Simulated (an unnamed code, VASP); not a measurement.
# Cross-check of Si5Ge3 between VASP and the unnamed code, part 2 of 2

Aim: how closely do two programs agree when they are given the same cell, functional and k mesh? The cell is taken from a series of runs on this material, whose earlier steps may have relaxed, scaled, displaced or heated it; both programs get it as it stands.

VASP 6.6.1 and the unnamed code.

So far: Set-up; the unnamed code: relaxation of cell and atoms, r2SCAN.

## (3) VASP: relaxation of cell and atoms, r2SCAN

Level of this step: r2SCAN; plane waves and PAW (Ge_d, Si) (VASP).

The same cell, functional, mesh and smearing now go to VASP, with its own data sets.

Lines of VASP's logs that name or quote its potential files are left out.

Input file INCAR:

```
SYSTEM = Si5Ge3
PREC = Accurate
ENCUT = 550
EDIFF = 1E-07
NELM = 120
ISMEAR = -1
SIGMA = 0.02
LREAL = .FALSE.
ALGO = Normal
METAGGA = R2SCAN
LASPH = .TRUE.
NBANDS = 78
LORBIT = 11
LWAVE = .FALSE.
LCHARG = .FALSE.
ISIF = 3
IBRION = 2
NSW = 80
EDIFFG = -0.005
GGA_COMPAT = .FALSE.
NELMIN = 4
EFERMI = MIDGAP
LMIXTAU = .TRUE.
KPAR = 4
```

Input file POSCAR:

```
Si5Ge3
1.0
    0.0000000000      5.5155000000      5.5155000000
    5.5155000000      0.0000000000      5.5155000000
    5.5155000000      5.5155000000      0.0000000000
Ge Si
6 10
Direct
    0.3750000000      0.8750000000      0.3750000000
    0.3750000000      0.8750000000      0.8750000000
    0.7500000000      0.2500000000      0.7500000000
    0.8750000000      0.8750000000      0.3750000000
    0.7500000000      0.7500000000      0.7500000000
    0.8750000000      0.8750000000      0.8750000000
    0.2500000000      0.2500000000      0.2500000000
    0.3750000000      0.3750000000      0.3750000000
    0.2500000000      0.2500000000      0.7500000000
    0.3750000000      0.3750000000      0.8750000000
    0.2500000000      0.7500000000      0.2500000000
    0.2500000000      0.7500000000      0.7500000000
    0.7500000000      0.2500000000      0.2500000000
    0.8750000000      0.3750000000      0.3750000000
    0.8750000000      0.3750000000      0.8750000000
    0.7500000000      0.7500000000      0.2500000000
```

Input file KPOINTS:

```
Automatic mesh
0
Gamma
4 4 4
0 0 0
```

Potentials, in the order of the species: Ge_d and Si (PBE family, release 64).

Launch:

```bash
> mpirun -np 4 vasp_std
```

Numbers of over 12 decimals in the logs are rounded to 6 here.

Log:

```text
[banner, memory and clock lines left out]
running    4 mpi-ranks, on    1 nodes
 distrk:  each k-point on    1 cores,    4 groups
 distr:  one band on    1 cores,    1 groups

 POSCAR found type information on POSCAR GeSi
 POSCAR found :  2 types and      16 ions
|                                                                             |
|               ----> ADVICE to this user running VASP <----                  |
|                                                                             |
|     You enforced a specific xc type in the INCAR file but a different       |
|     [... a line on the potential file left out ...]
|     I HOPE YOU KNOW WHAT YOU ARE DOING!                                     |
|                                                                             |

 LDA part: xc-table for (None), standard interpolation
 POSCAR, INCAR and KPOINTS ok, starting setup
 FFT: planning ... GRIDC
 FFT: planning ... GRID_SOFT
 FFT: planning ... GRID
 WAVECAR not read
 entering main loop
       N       E                     dE             d eps       ncg     rms          rms(c)
DAV:   1     0.144783823539E+04    0.14478E+04   -0.55508E+04  5042   0.328E+03
DAV:   2     0.138525960177E+03   -0.13093E+04   -0.12449E+04  3744   0.106E+03
DAV:   3    -0.156678898555E+03   -0.29520E+03   -0.28164E+03  4080   0.241E+02
DAV:   4    -0.183586670923E+03   -0.26908E+02   -0.26448E+02  4540   0.813E+01
DAV:   5    -0.184521058894E+03   -0.93439E+00   -0.92903E+00  4552   0.165E+01    0.145E+01
DAV:   6    -0.175726071025E+03    0.87950E+01   -0.16758E+00  4286   0.918E+00    0.931E+00
DAV:   7    -0.164570727738E+03    0.11155E+02   -0.22016E+00  4218   0.831E+00    0.150E+00
DAV:   8    -0.169752732267E+03   -0.51820E+01   -0.19066E+00  4050   0.692E+00    0.496E-01
DAV:   9    -0.170342099093E+03   -0.58937E+00   -0.25893E-01  4458   0.284E+00    0.539E-01
DAV:  10    -0.170666684050E+03   -0.32458E+00   -0.19904E-01  4018   0.209E+00    0.488E-01
DAV:  11    -0.170493639262E+03    0.17304E+00   -0.95995E-02  3984   0.180E+00    0.386E-01
DAV:  12    -0.170651512800E+03   -0.15787E+00   -0.90597E-02  4036   0.188E+00    0.216E-01
DAV:  13    -0.170668643770E+03   -0.17131E-01   -0.13993E-02  4576   0.109E+00    0.137E-01
DAV:  14    -0.170672855031E+03   -0.42113E-02   -0.10161E-03  4562   0.184E-01    0.127E-01
[...]
DAV:  33    -0.170679630597E+03    0.53456E-05   -0.38472E-06  5120   0.952E-02    0.254E-02
DAV:  34    -0.170679628312E+03    0.22851E-05   -0.44807E-06  5088   0.101E-01    0.190E-02
DAV:  35    -0.170679628028E+03    0.28421E-06   -0.10153E-06  4824   0.283E-02    0.173E-02
DAV:  36    -0.170679627758E+03    0.26975E-06   -0.28674E-07  3304   0.173E-02    0.160E-02
DAV:  37    -0.170679628377E+03   -0.61859E-06   -0.24139E-06  5408   0.803E-02    0.100E-02
DAV:  38    -0.170679629139E+03   -0.76207E-06   -0.88460E-07  4840   0.334E-02    0.630E-03
DAV:  39    -0.170679629260E+03   -0.12138E-06   -0.80991E-07  3928   0.732E-03    0.657E-03
DAV:  40    -0.170679629337E+03   -0.76740E-07   -0.49866E-08  2196   0.509E-03
   1 F= -.17067963E+03 E0= -.17067963E+03  d E =-.170680E+03
[... from here on, the cycles between the ionic steps are left out ...]
   2 F= -.17076262E+03 E0= -.17076262E+03  d E =-.829908E-01
   3 F= -.17076576E+03 E0= -.17076576E+03  d E =-.861329E-01
   4 F= -.17076679E+03 E0= -.17076679E+03  d E =-.102667E-02
   5 F= -.17076721E+03 E0= -.17076721E+03  d E =-.144924E-02
   6 F= -.17076721E+03 E0= -.17076721E+03  d E =-.144878E-02
   7 F= -.17076733E+03 E0= -.17076733E+03  d E =-.118527E-03
   8 F= -.17076733E+03 E0= -.17076733E+03  d E =-.119947E-03
   9 F= -.17076733E+03 E0= -.17076733E+03  d E =-.120651E-03
  10 F= -.17076733E+03 E0= -.17076733E+03  d E =-.120470E-03
 curvature:  -0.27 expect dE=-0.177E-05 dE for cont linesearch -0.261E-10
 trial: gam= 0.03651 g(F)=  0.564E-05 g(S)=  0.834E-06 ort = 0.148E-06 (trialstep = 0.100E+01)
 search vector abs. value=  0.679E-05
 bond charge predicted
       N       E                     dE             d eps       ncg     rms          rms(c)
DAV:   1    -0.170767335636E+03   -0.41554E-05   -0.96215E-04  5002   0.147E-01    0.136E-02
DAV:   2    -0.170767336229E+03   -0.59278E-06   -0.31561E-05  4758   0.387E-02    0.720E-03
DAV:   3    -0.170767335655E+03    0.57343E-06   -0.33537E-06  5192   0.142E-02    0.182E-03
DAV:   4    -0.170767335852E+03   -0.19657E-06   -0.10511E-06  3990   0.109E-02    0.975E-04
DAV:   5    -0.170767335670E+03    0.18204E-06   -0.31494E-07  3408   0.657E-03    0.555E-04
DAV:   6    -0.170767335566E+03    0.10360E-06   -0.15515E-07  2730   0.269E-03    0.234E-04
DAV:   7    -0.170767335500E+03    0.65651E-07   -0.39672E-08  2260   0.169E-03
  11 F= -.17076734E+03 E0= -.17076734E+03  d E =-.404389E-05
 trial-energy change:   -0.000004  1 .order   -0.000003   -0.000006   -0.000000
 step:   1.0443(harm=  1.0701)  dis= 0.00020  next Energy=  -170.767336 (dE=-0.405E-05)
 reached required accuracy - stopping structural energy minimisation
```

Parts of OUTCAR (step 3):

```text
ion  position               nearest neighbor table
   1  0.375  0.875  0.375-  11 2.39   7 2.39  12 2.39  16 2.39
   2  0.375  0.875  0.875-  12 2.39   9 2.39  11 2.39   5 2.39
   3  0.750  0.250  0.750-  15 2.39  10 2.39  14 2.39   6 2.39
   4  0.875  0.875  0.375-  16 2.39  11 2.39  13 2.39   5 2.39
   5  0.750  0.750  0.750-   6 2.39   4 2.39   2 2.39  15 2.39
   6  0.875  0.875  0.875-   5 2.39   3 2.39  12 2.39  16 2.39
   7  0.250  0.250  0.250-   8 2.39   1 2.39  10 2.39  14 2.39
   8  0.375  0.375  0.375-   7 2.39   9 2.39  11 2.39  13 2.39
   9  0.250  0.250  0.750-  10 2.39   8 2.39   2 2.39  15 2.39
  10  0.375  0.375  0.875-   9 2.39   7 2.39   3 2.39  12 2.39
  11  0.250  0.750  0.250-   1 2.39   2 2.39   4 2.39   8 2.39
  12  0.250  0.750  0.750-   2 2.39   1 2.39   6 2.39  10 2.39
  13  0.750  0.250  0.250-  14 2.39   8 2.39   4 2.39  15 2.39
  14  0.875  0.375  0.375-  13 2.39   7 2.39   3 2.39  16 2.39
  15  0.875  0.375  0.875-   3 2.39   5 2.39   9 2.39  13 2.39
  16  0.750  0.750  0.250-   4 2.39   1 2.39   6 2.39  14 2.39

  LATTYP: Found a face centered cubic cell.
 ALAT       =    11.0310000000

 Subroutine GETGRP returns: Found  2 space group operations
 (whereof  2 operations were pure point group operations)

The static configuration has the point symmetry C_1h.

 Found     24 irreducible k-points:

   k-points           NKPTS =     24   k-points in BZ     NKDIM =     24   number of bands    NBANDS=     78

   dimension x,y,z NGX =    60 NGY =   60 NGZ =   60
   dimension x,y,z NGXF=   120 NGYF=  120 NGZF=  120

   ENCUT  =  550.0 eV  40.42 Ry    6.36 a.u.  14.92 14.92 14.92*2*pi/ulx,y,z

   NELECT =     124.0000    total number of electrons

 k-points in reciprocal lattice and weights: Automatic mesh
   0.00000000  0.00000000  0.00000000       0.016
   0.25000000  0.00000000  0.00000000       0.062
   0.00000000  0.25000000  0.00000000       0.031
   0.25000000  0.25000000  0.25000000       0.031
   0.50000000  0.00000000  0.00000000       0.031
   0.00000000  0.50000000  0.00000000       0.016
   0.50000000  0.50000000  0.50000000       0.016
   0.25000000  0.25000000  0.00000000       0.062
   0.25000000  0.00000000  0.25000000       0.031
[...]
-0.25000000  0.50000000  0.25000000       0.031
   0.25000000 -0.25000000  0.50000000       0.062

 average (electrostatic) potential at core
       1 -78.4701       2 -78.4567       3 -78.4997       4 -78.4567       5 -78.4724
       6 -78.4405       7 -86.9331       8 -86.8784       9 -86.9111      10 -86.8733
      11 -86.9314      12 -86.9084      13 -86.9111      14 -86.8733      15 -86.8729
      16 -86.9084

 E-fermi :   5.7210

 k-point     1 :       0.0000    0.0000    0.0000
  band No.  band energies     occupation
    ...
     58       4.0742      2.00000
     59       4.0759      2.00000
     60       5.3459      2.00000
     61       5.3813      2.00000
     62       5.3841      2.00000
     63       6.0468      0.00000
     64       6.1224      0.00000
     65       6.2026      0.00000
     66       6.2461      0.00000
     67       6.2749      0.00000
    ...

 k-point     2 :       0.2500    0.0000    0.0000
  band No.  band energies     occupation
    ...
     58       3.6508      2.00000
     59       4.1172      2.00000
     60       4.1296      2.00000
     61       5.0409      2.00000
     62       5.0605      2.00000
     63       6.3716      0.00000
     64       6.4258      0.00000
     65       6.5044      0.00000
     66       6.7722      0.00000
     67       7.3877      0.00000
    ...

 k-point     3 :       0.0000    0.2500    0.0000
  band No.  band energies     occupation
    ...
     58       3.6521      2.00000
     59       4.0904      2.00000
     60       4.1009      2.00000
     61       5.0651      2.00000
     62       5.0671      2.00000
     63       6.3538      0.00000
     64       6.4442      0.00000
     65       6.5203      0.00000
     66       6.7956      0.00000
     67       7.4041      0.00000
    ...

  Total        0.0048235      0.0051287      0.0048235     -0.0021580     -0.0021572      0.0012219
  in kB        0.0229829      0.0244369      0.0229829     -0.0102826     -0.0102784      0.0058219
  external PRESSURE =       0.0234676 kB  Pullay stress =       0.0000000 kB

  energy-cutoff  :      550.00
  volume of cell :      336.25
      direct lattice vectors                 reciprocal lattice vectors
     0.000156305  5.519385264  5.519738061    -0.090592825  0.090596050  0.090580323
     5.519132789  0.000761632  5.519132789     0.090600195 -0.090608552  0.090600195
     5.519738061  5.519385264  0.000156305     0.090580323  0.090596050 -0.090592825

 POSITION                                       TOTAL-FORCE (eV/Angst)
 -----------------------------------------------------------------------------------
      6.89874      4.13948      6.89874         0.000198     -0.000408      0.000198
      9.67567      6.88436      6.88228        -0.000485      0.000447      0.000500
      5.53625      8.26286      5.53625        -0.000388     -0.000434     -0.000388
      6.88228      6.88436      9.67567         0.000500      0.000447     -0.000485
      8.26249      8.29593      8.26249        -0.000866      0.001254     -0.000866
      9.65946      9.69196      9.65946        -0.000646      0.000249     -0.000646
      2.77505      2.74407      2.77505         0.000204     -0.000164      0.000204
      4.14001      4.13813      4.14001         0.000115     -0.000217      0.000115
      5.53550      5.50429      2.77496        -0.000099     -0.000046      0.000598
      6.91519      6.88498      4.12435         0.000146     -0.000428      0.000450
      5.50429      2.77569      5.50429         0.000637     -0.001100      0.000637
      8.26347      5.53534      5.50463         0.000731     -0.000122      0.000475
      2.77496      5.50429      5.53550         0.000598     -0.000046     -0.000099
      4.12435      6.88498      6.91519         0.000450     -0.000428      0.000146
      6.89890      9.68974      6.89890        -0.001569      0.001117     -0.001569
      5.50463      5.53534      8.26347         0.000475     -0.000122      0.000731
 -----------------------------------------------------------------------------------
    total drift:                               -0.005315      0.007860     -0.005315

  FREE ENERGIE OF THE ION-ELECTRON SYSTEM (eV)
  ---------------------------------------------------
  free  energy   TOTEN  =      -170.7673355005 eV

  energy  without entropy=     -170.7673354983  energy(sigma->0) =     -170.76733550

 reached required accuracy - stopping structural energy minimisation

 total charge
# of ion       s       p       d       tot
------------------------------------------
    1        1.087   1.378  10.026  12.491
    2        1.090   1.373  10.028  12.491
    3        1.090   1.360  10.026  12.476
    4        1.090   1.373  10.028  12.491
    5        1.096   1.350  10.029  12.475
    6        1.093   1.369  10.029  12.492
    7        0.746   0.933   0.000   1.679
    8        0.744   0.942   0.000   1.686
    9        0.746   0.936   0.000   1.682
   10        0.746   0.941   0.000   1.687
   11        0.751   0.928   0.000   1.679
   12        0.751   0.931   0.000   1.682
   13        0.746   0.936   0.000   1.682
   14        0.746   0.941   0.000   1.687
   15        0.749   0.938   0.000   1.687
   16        0.751   0.931   0.000   1.682
--------------------------------------------------
tot         14.025  17.559  60.166  91.750

[... 3 further parts left out ...]
```

The run keeps the 2 symmetry operations of its start, so it cannot find a distortion of lower symmetry.

## (4) Comparison

Known differences besides the potentials themselves: VASP keeps PBE cores, the unnamed code makes them for the functional; the cutoff is 600 eV in the unnamed code and 550 eV in VASP; the unnamed code adds a Pulay correction to the stress that steers its cell, VASP none. Total energies have different zeros and are not compared.

Compared:

```tsv
quantity	unnamed code	VASP	difference
volume (Å³)	336.47	336.25	+0.07 %
edge a after relaxation, in the typed setting (Å)	7.808	7.806	+0.02 %
```

## (5) Summary of results

```yaml
difference_in_volume_relaxation_of_cell_and_atoms_r2scan: 0.065 %
```

What this shows: The difference in volume is 0.065 % (relaxation of cell and atoms, r2SCAN), within the 1.2 % picked in this series as the mark of a large difference, as far as the stopping tolerances let one tell. Such differences can come from data sets, numerical settings and the points named under the comparisons, not from the functional's error against experiment.

[Lines on the potential files, build, host, timing and source positions are cut from VASP's logs without a mark.]

[Logs are printed without paths, hosts, clocks, repeated set-up lines and the standing remarks that a program may print on its own settings, such as how far it seeks lower states.]

[Hosts, paths, dates, database ids (printed as entryN), source tags and the programs' standing remarks are cut or masked in the printed files.]

[VASP runs that did not converge can be left out without a line of their own.]
